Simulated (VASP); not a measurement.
Set up this calculation in VASP 6.6.1, as the native input.

```
Task                   : relaxation of cell and atoms
Functional             : PW91
Potentials or basis    : VASP PAW PBE potentials, release 64 (Ga_d, F)
Cutoff                 : 600 eV
k mesh                 : 9 × 9 × 9
Occupations            : fermi-dirac, width 0.05 eV
Spin                   : no spin polarisation
Further INCAR settings : ALGO = Normal; EDIFF = 1e-06; IBRION = 2; EDIFFG = -0.01; NSW = 60; ISIF = 3
```

The structure of GaF lies in POSCAR:

```
GaF
1.0
    0.0000000000      2.5769602800      2.5769602800
    2.5769602800      0.0000000000      2.5769602800
    2.5769602800      2.5769602800      0.0000000000
Ga F
1 1
Direct
    0.2500000000      0.2500000000      0.2500000000
    0.0000000000      0.0000000000      0.0000000000
```

The cell was built by a generator and needn't be a form met in nature.

These files were run (other wordings do the same):

INCAR

```
SYSTEM = GaF
PREC = Accurate
ENCUT = 600
EDIFF = 1E-6
ISMEAR = -1
SIGMA = 0.05
LREAL = .False.
LASPH = .True.
NELM = 100
ALGO = Normal
ISIF = 3
LWAVE = .False.
LCHARG = .False.
GGA = 91
IBRION = 2
NSW = 60
EDIFFG = -0.01
```

KPOINTS

```
Automatic mesh
0
Gamma
  9 9 9
  0 0 0
```

Potentials or basis: VASP PAW PBE potentials, release 64 (Ga_d, F).

Launch:

```sh
$ cat potpaw_PBE.64/Ga_d/POTCAR potpaw_PBE.64/F/POTCAR > POTCAR
$ mpirun -np 1 vasp_std > vasp.out
```

It gave:

| Item | Value |
| --- | --- |
| Relaxed volume | 22.58 Å³/atom |
| Relaxed cell | a = 3.997 Å, b = 3.997 Å, c = 3.997 Å, α = 60.00°, β = 60.00°, γ = 60.00° |
| Space group after relaxing (to 0.05 Å) | F-43m (No. 216) |
| Energy gained by relaxing | 194.5 meV/atom |
| Ionic steps | 13 |
| Pressure after relaxing | 0.1 GPa |
| Band gap on the k mesh | 2.35 eV, indirect (least direct gap 2.37 eV) |

Caveat: the volume moved by over 15 % at a fixed basis, so the end points are rough; the PAW data sets were made with another functional, which shifts forces and pressure a little; an odd mesh through Γ misses points on the zone boundary, where band edges often lie.

It took 3.3 min on 1 thread of Intel(R) Xeon(R) Platinum 8175M CPU @ 2.50GHz (Skylake/Cascade Lake), on a shared host, peak memory 0.18 GiB.
